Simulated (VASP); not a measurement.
Calculation: optB86b-vdW, VASP's PBE PAW potentials (set 64) (plane waves; VASP 6.6.1).

VASP ran on this input.

**KPOINTS**
```
kpoints
0
G
  14 14 14
```

**INCAR**
```
AGGAC = 0.0
ALGO = Normal
EDIFF = 1E-7
ENCUT = 520
GGA = MK
ISIF = 2
ISMEAR = 1
LASPH = T
LCHARG = F
LMAXMIX = 4
LREAL = F
LUSE_VDW = T
LWAVE = F
NELM = 100
PARAM1 = 0.1234
PARAM2 = 1.0
PREC = Accurate
SIGMA = 0.1
SYSTEM = NbN
```

**POSCAR**
```
NbN
1
    0.0000000000     2.2234281465     2.2234281465
    2.2234281465     0.0000000000     2.2234281465
    2.2234281465     2.2234281465     0.0000000000
Nb N
1 1
Direct
  0.0000000000   0.0000000000   0.0000000000
  0.5000000000   0.5000000000   0.5000000000
```

POTCAR, in this order: Nb_sv N (PBE.64 set). Program: vasp_std.

Problem. What does the run give for the energy per atom (σ→0), pressure, band gap (on the k-mesh)?

Solution. 
```json
{
 "energy per atom (σ→0)": "-8.408 eV/atom",
 "band gap (on the k-mesh)": "none (metal, semimetal or under 0.01 eV)",
 "pressure": "-8.76 GPa"
}
```

**OSZICAR**
```
...
DAV:   9    -0.168168034724E+02    0.36857E-02   -0.33398E-02  3762   0.200E+00    0.451E-01
DAV:  10    -0.168168786065E+02   -0.75134E-04   -0.18925E-03  3941   0.563E-01    0.149E-01
DAV:  11    -0.168167859195E+02    0.92687E-04   -0.69581E-04  3777   0.275E-01    0.428E-02
DAV:  12    -0.168167840356E+02    0.18839E-05   -0.46818E-05  3485   0.754E-02    0.741E-03
DAV:  13    -0.168167838484E+02    0.18723E-06   -0.42199E-06  4313   0.258E-02    0.516E-03
DAV:  14    -0.168167840263E+02   -0.17797E-06   -0.23238E-07  2413   0.649E-03    0.121E-03
DAV:  15    -0.168167840733E+02   -0.46977E-07   -0.26712E-08  1787   0.271E-03
   1 F= -.16816784E+02 E0= -.16816584E+02  d E =-.599087E-03
```

The compound is NbN in the rock salt structure, the cubic δ form, which competes with hexagonal ones. This cell is one point of a volume scan, at 1.03 of the reference volume. VASP warned that the highest band is occupied, so more bands are needed.
